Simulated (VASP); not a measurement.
Level of theory: PBE GGA, VASP's PBE PAW potentials (set 64) (plane waves; VASP).

A VASP calculation is set up with these files.

INCAR:
```
# general
SYSTEM  = Al4Ga4As8
PREC    = Accurate
ENCUT   = 400
LREAL   = Auto
LASPH   = T

# electronic loop
EDIFF   = 1E-6
NELM    = 100
ALGO    = Normal
LMAXMIX = 4

# smearing
ISMEAR  = 0
SIGMA   = 0.05

# functional
GGA     = PE

# ions
IBRION  = 2
NSW     = 60
ISIF    = 3
EDIFFG  = -0.02

# output
LWAVE   = F
LCHARG  = F
```

File KPOINTS:
```
Automatic mesh
0
Gamma
3 3 3
0 0 0
```

### POSCAR
```
Al4Ga4As8
1
    0.0000000000     5.7368649791     5.7368649791
    5.7373485702     0.0001776338     5.7366873453
    5.7373485702     5.7366873453     0.0001776338
Al As Ga
4 8 4
Direct
  0.0001544372   0.9998455628   0.9998455628
  0.0003391511   0.0000025410   0.5000025410
  0.0001544372   0.4998455628   0.4998455628
  0.4996557669   0.5000025410   0.0000025410
  0.1244395827   0.1244266841   0.1255809821
  0.1240688153   0.1253030153   0.6253030153
  0.1253251541   0.6253030153   0.1253030153
  0.1244395827   0.6255809821   0.6244266841
  0.6255527511   0.1255809821   0.1244266841
  0.6257774310   0.1247485361   0.6247485361
  0.6247254968   0.6247485361   0.1247485361
  0.6255527511   0.6244266841   0.6255809821
  0.0001582992   0.4999997397   0.9999997397
  0.4999070611   0.0000929389   0.0000929389
  0.4998422213   0.9999997397   0.4999997397
  0.4999070611   0.5000929389   0.5000929389
```

POTCAR, in this order: Al As Ga_d (PBE.64 set). Program: vasp_std.

The run wrote:

File OUTCAR:
```
 ion  position               nearest neighbor table
   1  0.000  1.000  1.000-   7 2.48   6 2.48   5 2.48   9 2.48
   2  0.000  0.000  0.500-   6 2.48   5 2.48   8 2.48  10 2.48
   3  0.000  0.500  0.500-   6 2.48   7 2.48   8 2.48  12 2.48
   4  0.500  0.500  0.000-   7 2.48   9 2.48  12 2.48  11 2.48
   5  0.124  0.124  0.126-   2 2.48   1 2.48  14 2.49  13 2.49
   6  0.124  0.125  0.625-   2 2.48   3 2.48   1 2.48  15 2.49
   7  0.125  0.625  0.125-   4 2.48   3 2.48   1 2.48  13 2.49
   8  0.124  0.626  0.624-   2 2.48   3 2.48  16 2.49  13 2.49
   9  0.626  0.126  0.124-   4 2.48   1 2.48  14 2.49  15 2.49
  10  0.626  0.125  0.625-   2 2.48  16 2.49  14 2.49  15 2.49
  11  0.625  0.625  0.125-   4 2.48  16 2.49  14 2.49  13 2.49
  12  0.626  0.624  0.626-   4 2.48   3 2.48  16 2.49  15 2.49
  13  0.000  0.500  1.000-  11 2.49   8 2.49   5 2.49   7 2.49
  14  0.500  0.000  0.000-  10 2.49  11 2.49   5 2.49   9 2.49
  15  0.500  1.000  0.500-  10 2.49   9 2.49  12 2.49   6 2.49
  16  0.500  0.500  0.500-  10 2.49  11 2.49   8 2.49  12 2.49
  LATTYP: Found a body centered orthorhombic cell.
 ALAT       =     8.1126498347
 B/A-ratio  =     1.0000619310
 C/A-ratio  =     1.4144203650
 Subroutine PRICEL returns:
 Original cell was already a primitive cell.
 Subroutine GETGRP returns: Found  4 space group operations
The static configuration has the point symmetry C_2 .
 The point group associated with its full space group is C_2v.
The dynamic configuration has the point symmetry C_2 .
 Subroutine INISYM returns: Found  4 space group operations
 Subroutine IBZKPT returns following result:
 Found      8 irreducible k-points:

 Following reciprocal coordinates:
            Coordinates               Weight
  0.000000  0.000000  0.000000      1.000000
  0.333333 -0.000000 -0.000000      4.000000
  0.000000  0.333333 -0.000000      4.000000
  0.333333  0.333333 -0.000000      4.000000
 -0.333333  0.333333  0.000000      8.000000
  0.000000  0.333333  0.333333      2.000000
 -0.333333  0.333333  0.333333      2.000000
...
```

OSZICAR:
```
       N       E                     dE             d eps       ncg     rms          rms(c)
DAV:   1     0.798424830130E+03    0.79842E+03   -0.36794E+04  1006   0.158E+03
DAV:   2     0.681847745460E+02   -0.73024E+03   -0.70899E+03  1152   0.432E+02
DAV:   3    -0.621934733081E+02   -0.13038E+03   -0.12586E+03  1174   0.147E+02
DAV:   4    -0.717102297130E+02   -0.95168E+01   -0.94373E+01  1288   0.409E+01
DAV:   5    -0.719711785175E+02   -0.26095E+00   -0.25993E+00  1352   0.696E+00    0.849E+00
DAV:   6    -0.706366396955E+02    0.13345E+01   -0.25759E+00  1466   0.117E+01    0.482E+00
DAV:   7    -0.704602347740E+02    0.17640E+00   -0.15132E+00  1156   0.402E+00    0.166E+00
DAV:   8    -0.704656807842E+02   -0.54460E-02   -0.18238E-01  1258   0.396E+00    0.337E-01
DAV:   9    -0.704683339130E+02   -0.26531E-02   -0.19852E-02  1256   0.207E+00    0.149E-01
DAV:  10    -0.704692255652E+02   -0.89165E-03   -0.42661E-03  1410   0.646E-01    0.926E-02
DAV:  11    -0.704699488373E+02   -0.72327E-03   -0.19248E-03  1092   0.248E-01    0.231E-02
DAV:  12    -0.704699632302E+02   -0.14393E-04   -0.18157E-04  1386   0.123E-01    0.133E-02
DAV:  13    -0.704699735457E+02   -0.10315E-04   -0.43777E-05  1116   0.113E-01    0.481E-03
DAV:  14    -0.704699758337E+02   -0.22880E-05   -0.14121E-05  1452   0.405E-02    0.185E-03
DAV:  15    -0.704699763853E+02   -0.55168E-06   -0.12778E-06   740   0.754E-03
   1 F= -.70469976E+02 E0= -.70469976E+02  d E =-.704700E+02
       N       E                     dE             d eps       ncg     rms          rms(c)
DAV:   1    -0.704707114642E+02   -0.73563E-03   -0.21788E-02  1216   0.903E-01    0.131E-01
DAV:   2    -0.704704987983E+02    0.21267E-03   -0.28675E-03  1296   0.444E-01    0.607E-02
DAV:   3    -0.704704039182E+02    0.94880E-04   -0.33152E-04  1416   0.105E-01    0.185E-02
DAV:   4    -0.704703905908E+02    0.13327E-04   -0.43534E-05  1284   0.700E-02    0.737E-03
DAV:   5    -0.704703890094E+02    0.15815E-05   -0.78079E-06   992   0.402E-02    0.376E-03
DAV:   6    -0.704703886347E+02    0.37464E-06   -0.32957E-06   832   0.184E-02
   2 F= -.70470389E+02 E0= -.70470389E+02  d E =-.412249E-03
```

OUTCAR:
```
------------------------ aborting loop because EDIFF is reached ----------------------------------------
  FORCE on cell =-STRESS in cart. coord.  units (eV):
  Direction    XX          YY          ZZ          XY          YZ          ZX
  --------------------------------------------------------------------------------------
  Total       -0.0534696     -0.0710651     -0.0710651      0.0000000     -0.0031244      0.0000000
  in kB       -0.2266623     -0.3012512     -0.3012512      0.0000000     -0.0132444      0.0000000
  external PRESSURE =      -0.2763882 kB  Pullay stress =       0.0000000 kB
  volume of cell :      377.95
      direct lattice vectors                 reciprocal lattice vectors
     0.000000000  5.738476996  5.738476996    -0.087121653  0.087131133  0.087131133
     5.739101393  0.000190301  5.738286695     0.087121653 -0.087136912  0.087136912
     5.739101393  5.738286695  0.000190301     0.087121653  0.087136912 -0.087136912
 POSITION                                       TOTAL-FORCE (eV/Angst)
 -----------------------------------------------------------------------------------
     11.47588      5.73848      5.73848        -0.005721      0.000000      0.000000
      2.86959      2.87170      0.00265        -0.000114      0.007850      0.007850
      5.73678      2.86924      2.86924        -0.005721      0.000000      0.000000
      2.86959      2.86678      5.73583        -0.000114     -0.007850     -0.007850
      1.43481      1.43474      1.42626         0.000222     -0.001356     -0.013636
      4.30889      4.29922      1.43017         0.010077     -0.005035     -0.005035
      4.30889      1.43926      4.30831         0.010077      0.005035      0.005035
      7.17391      4.29549      4.30398         0.000222     -0.013636     -0.001356
      1.43481      4.30374      4.31222         0.000222      0.001356      0.013636
      4.30049      7.17703      4.30798        -0.006562      0.007623      0.007623
      4.30049      4.29993      7.16898        -0.006562     -0.007623     -0.007623
      7.17391      7.18146      7.17298         0.000222      0.013636      0.001356
      2.86956      0.00132      2.87037         0.000637      0.000223      0.000223
      0.00148      2.86924      2.86924         0.001239      0.000000      0.000000
      2.86956      5.73716      2.86811         0.000637     -0.000223     -0.000223
      5.74058      5.73848      5.73848         0.001239      0.000000      0.000000
 -----------------------------------------------------------------------------------
    total drift:                               -0.010448      0.000007      0.000006
  FREE ENERGIE OF THE ION-ELECTRON SYSTEM (eV)
  ---------------------------------------------------
  free  energy   TOTEN  =       -70.4703886347 eV

  energy  without entropy=      -70.4703886347  energy(sigma->0) =      -70.47038863

 reached required accuracy - stopping structural energy minimisation
```
(Selected blocks of OUTCAR.)

### CONTCAR
```
Al4Ga4As8
   1.00000000000000
     0.0000000000000000    5.7384769959788340    5.7384769959788340
     5.7391013929159644    0.0001903009847238    5.7382866949941098
     5.7391013929159644    5.7382866949941098    0.0001903009847238
  Al              As              Ga
     4     8     4
Direct
     0.0002023331993579    0.9997976668006421    0.9997976668006421
     0.0004420839616608    0.0000034601569996    0.5000034601569996
     0.0002023331993579    0.4997976668006421    0.4997976668006421
     0.4995509957243400    0.5000034601569996    0.0000034601569996
     0.1242790263962322    0.1242635784678212    0.1257419563952894
     0.1238102319984550    0.1253976614500459    0.6253976614500459
     0.1253944451014461    0.6253976614500459    0.1253976614500459
     0.1242790263962322    0.6257419563952894    0.6242635784678212
     0.6257154387406572    0.1257419563952894    0.1242635784678212
     0.6260353691806042    0.1246660302430927    0.6246660302430926
     0.6246325703332104    0.6246660302430926    0.1246660302430927
     0.6257154387406572    0.6242635784678212    0.6257419563952894
     0.0002128449221473    0.5000006695072141    0.0000006695072141
     0.4998710230211051    0.0001289769788949    0.0001289769788949
     0.4997858159634297    0.0000006695072141    0.5000006695072141
     0.4998710230211051    0.5001289769788878    0.5001289769788878
```
